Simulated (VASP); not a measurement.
A convergence study with VASP on MnAs (NiAs type): one setting is varied, all else stays as given below, so the limit is that of these other settings. ε∞ is the independent-particle value.

```
MnAs
1.0
    1.86000    -3.22161     0.00000
    1.86000     3.22161     0.00000
    0.00000     0.00000     5.70000
Mn As
2 2
Cartesian
  0.00000   0.00000   2.85000
  0.00000   0.00000   0.00000
  1.86000   1.07387   1.42500
  1.86000  -1.07387   4.27500
```
Starting moments (μB, in the order of the record's atoms Mn Mn As As): 3.6 3.6 0.0 0.0.

These are PBE GGA, VASP's PBE PAW potentials (set 64) (plane waves; VASP) values and carry that method's errors. The tightest run used: 550 eV cut-off, 8×8×4 Γ-centred mesh, first-order Methfessel-Paxton smearing of 0.10 eV, potentials Mn_pv As.

The moments were started parallel, and other spin orders were not tried in this run.

Question: The settings run are NBANDS = 19; NBANDS = 20; NBANDS = 22; NBANDS = 26; NBANDS = 34; NBANDS = 50; NBANDS = 82; NBANDS = 146. From which on does the energy per atom stay within 0.002 eV/atom of the tightest run?

Answer: From NBANDS = 22 on: it is off by 0.0000 there and by no more than 0.002 in any finer run, while NBANDS = 20 is off by 0.1859.
```tsv
setting	E (eV/atom)	moment (μB)	bands	difference judged (eV/atom)
NBANDS = 19	-6.6975	1.811	19	0.3551
NBANDS = 20	-6.8667	3.885	20	0.1859
NBANDS = 22	-7.0526	6.330	22	0.0000
NBANDS = 26	-7.0526	6.329	26	0.0000
NBANDS = 34	-7.0526	6.329	34	0.0000
NBANDS = 50	-7.0526	6.329	50	0.0000
NBANDS = 82	-7.0526	6.329	82	0.0000
NBANDS = 146	-7.0526	6.329	146	0.0000
```

VASP warned of too few bands at NBANDS = 19; NBANDS = 20; NBANDS = 22.

Left out are rungs that failed or repeat a setting and relaxations that didn't move; long series are thinned to 24 rows.

The compound is MnAs in the NiAs type structure. The cell was not relaxed at this level. VASP warned that the highest band is occupied, so more bands are needed.
